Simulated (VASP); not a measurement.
All values below come from PBEsol GGA, VASP's PBE PAW potentials (set 64) (plane waves; VASP 6.6.1).

A VASP calculation is set up with these files.

**KPOINTS**
```
Automatic mesh
0
Gamma
5 5 3
0 0 0
```

INCAR:
```
LWAVE=.FALSE.
SYSTEM=MgCl2
EDIFF=1E-6   ! SCF stop (eV)
NELM=100   ! most electronic steps
ISIF=2   ! forces and stress, cell fixed
GGA=PS
PREC=Accurate
LASPH=.TRUE.
LREAL=.FALSE.   ! projection in real space or not
SIGMA=0.01   ! width (eV)
LCHARG=.FALSE.
ALGO=Normal   ! blocked Davidson
ISMEAR=-1   ! Fermi-Dirac
ENCUT=300
```

File POSCAR:
```
MgCl2
1
    3.6323140000     0.0000000000     0.0000000000
   -1.8161570000     3.1456760000     0.0000000000
    0.0000000000     0.0000000000     5.9375110000
Mg Cl
1 2
Direct
 -0.0032530000   0.0014320000  -0.0009790000
  0.3348920000   0.6686840000   0.2316040000
  0.6683610000   0.3298840000   0.7693750000
```

POTCAR, in this order: Mg Cl (PBE.64 set). Program: vasp_std.

The run wrote:

OSZICAR:
```
       N       E                     dE             d eps       ncg     rms          rms(c)
DAV:   1     0.709818793928E+02    0.70982E+02   -0.51409E+03   928   0.706E+02
DAV:   2    -0.681695796627E+01   -0.77799E+02   -0.71843E+02  1400   0.165E+02
DAV:   3    -0.115567585400E+02   -0.47398E+01   -0.47214E+01  1192   0.475E+01
DAV:   4    -0.116090692947E+02   -0.52311E-01   -0.52296E-01  1072   0.619E+00
DAV:   5    -0.116100728766E+02   -0.10036E-02   -0.10035E-02  1196   0.802E-01    0.447E+00
DAV:   6    -0.113646471092E+02    0.24543E+00   -0.41727E-01   988   0.396E+00    0.303E+00
DAV:   7    -0.113354506289E+02    0.29196E-01   -0.13424E-01  1148   0.230E+00    0.149E+00
DAV:   8    -0.113357207523E+02   -0.27012E-03   -0.81331E-03  1116   0.762E-01    0.224E-01
DAV:   9    -0.113356696840E+02    0.51068E-04   -0.30163E-04  1116   0.164E-01    0.117E-01
DAV:  10    -0.113357173801E+02   -0.47696E-04   -0.14541E-04  1088   0.941E-02    0.213E-02
DAV:  11    -0.113357136443E+02    0.37358E-05   -0.36787E-05  1104   0.451E-02    0.137E-02
DAV:  12    -0.113357154737E+02   -0.18294E-05   -0.43464E-06  1132   0.169E-02    0.574E-03
DAV:  13    -0.113357159227E+02   -0.44896E-06   -0.23240E-07   792   0.375E-03
   1 F= -.11335716E+02 E0= -.11335716E+02  d E =-.140581E-10
```

File OUTCAR:
```
------------------------ aborting loop because EDIFF is reached ----------------------------------------
  FORCE on cell =-STRESS in cart. coord.  units (eV):
  Direction    XX          YY          ZZ          XY          YZ          ZX
  --------------------------------------------------------------------------------------
  Total       -0.3561302     -0.3759986     -0.2003936     -0.0092250     -0.0731018      0.0480076
  in kB       -8.4104188     -8.8796330     -4.7325225     -0.2178589     -1.7263819      1.1337549
  external PRESSURE =      -7.3408581 kB  Pullay stress =       0.0000000 kB
  volume of cell :       67.84
      direct lattice vectors                 reciprocal lattice vectors
     3.632314000  0.000000000  0.000000000     0.275306595  0.158948347  0.000000000
    -1.816157000  3.145676000  0.000000000     0.000000000  0.317896694  0.000000000
     0.000000000  0.000000000  5.937511000     0.000000000  0.000000000  0.168420741
 POSITION                                       TOTAL-FORCE (eV/Angst)
 -----------------------------------------------------------------------------------
      3.61790      0.00450      5.93170         0.088938     -0.028629      0.072178
      0.00200      2.10346      1.37515        -0.025984     -0.013597     -0.120000
      1.82858      1.03771      4.56817        -0.062954      0.042227      0.047822
 -----------------------------------------------------------------------------------
    total drift:                                0.000104      0.000014     -0.000169
  FREE ENERGIE OF THE ION-ELECTRON SYSTEM (eV)
  ---------------------------------------------------
  free  energy   TOTEN  =       -11.3357159227 eV

  energy  without entropy=      -11.3357159227  energy(sigma->0) =      -11.33571592
```
(Selected blocks of OUTCAR.)

File OUTCAR:
```
 val. band max:        0.0561510444   @ k =   0.0000   0.0000   0.0000

 cond. band min:       5.4483223191   @ k =   0.0000   0.0000   0.0000


 Fermi energy:         0.2540844502

 k-point     1 :       0.0000    0.0000    0.0000
  band No.  band energies     occupation
      1     -13.7419      2.00000
      2     -12.9157      2.00000
      3      -3.1340      2.00000
      4      -0.6246      2.00000
      5      -0.6202      2.00000
      6      -0.1901      2.00000
      7      -0.1639      2.00000
      8       0.0562      2.00000
      9       5.4483      0.00000
     10       6.9798      0.00000
     11      10.2476      0.00000
     12      10.2931      0.00000

 k-point     2 :       0.2000    0.0000    0.0000
  band No.  band energies     occupation
      1     -13.5332      2.00000
      2     -12.8356      2.00000
      3      -2.8880      2.00000
      4      -1.6587      2.00000
      5      -1.0867      2.00000
      6      -0.9093      2.00000
      7      -0.2750      2.00000
      8      -0.0442      2.00000
      9       6.6994      0.00000
     10       7.9537      0.00000
     11       9.1048      0.00000
     12      10.1386      0.00000

 k-point     3 :       0.0000    0.2000    0.0000
  band No.  band energies     occupation
      1     -13.5328      2.00000
      2     -12.8362      2.00000
      3      -2.8873      2.00000
      4      -1.6540      2.00000
      5      -1.0806      2.00000
      6      -0.9111      2.00000
      7      -0.2845      2.00000
      8      -0.0456      2.00000
      9       6.6955      0.00000
     10       7.9590      0.00000
     11       9.0991      0.00000
     12      10.1513      0.00000

 k-point     4 :      -0.2000    0.2000    0.0000
  band No.  band energies     occupation
      1     -13.5336      2.00000
      2     -12.8349      2.00000
      3      -2.8889      2.00000
      4      -1.6667      2.00000
      5      -1.0896      2.00000
      6      -0.9053      2.00000
...
```

At this cut-off the stress carries a Pulay error, which pulls relaxed volumes low.

The structure comes from a computed database's MgCl2 entry (P-3m1); how it stands against other phases isn't given here. The cell was not relaxed at this level, atoms are displaced from their ideal sites.
